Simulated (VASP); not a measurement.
YGaAu:

```
Ga Y Au
1.0
     4.37157    0.00000    0.00000
    -2.18578    3.78589    0.00000
     0.00000    0.00000    7.69306
Ga Y Au
2 2 2
Direct
  0.33330 0.66670 0.77500
  0.66660 0.33330 0.27500
  0.00000 0.00000 0.00000
  0.00000 0.00000 0.50000
  0.33330 0.66670 0.23400
  0.66660 0.33330 0.73400
```

The cell was built by a generator and needn't be a form met in nature.

Base run:

```yaml
Program: VASP 6.6.1
Functional: PBE
Potentials_or_basis: VASP PAW PBE potentials, release 64 (Ga_d, Y_sv, Au)
Cutoff: 520 eV
k_mesh: 5 × 5 × 3
Occupations: fermi-dirac, width 0.1 eV
Spin: no spin polarisation
Hubbard_terms: Y d U = 8.0 eV
```

Its results: band gap on the k mesh none (metal or under the smearing width); pressure 11.2 GPa; largest force 0.329 eV/Å.

**Question.** The run is repeated on the same cell with these changes: hubbard terms from Y d U = 8.0 eV to none; further incar settings from ALGO = Fast; EDIFF = 1e-06; NBANDS = 44 to ALGO = Normal; EDIFF = 1e-06; NBANDS = 44. What comes out?

**Answer.** Band gap on the k mesh none (metal or under the smearing width); pressure 2.7 GPa; largest force 0.190 eV/Å.

Caveats: U without spin polarisation on a metal has little footing (some runs); the U is typed as a test and isn't derived for this compound (some runs).

Not every run made on this cell is shown here.

Wall times with 6 atoms in the input: PBE single point, 81 s; PBE+U single point, 3 min. They ran on one MPI rank of Intel Xeon 6975P-C (Granite Rapids). Launch command: `mpirun -np 1 vasp_std > vasp.out`. Each time covers all that its run computed. The hosts were shared with other jobs, which can slow a run.
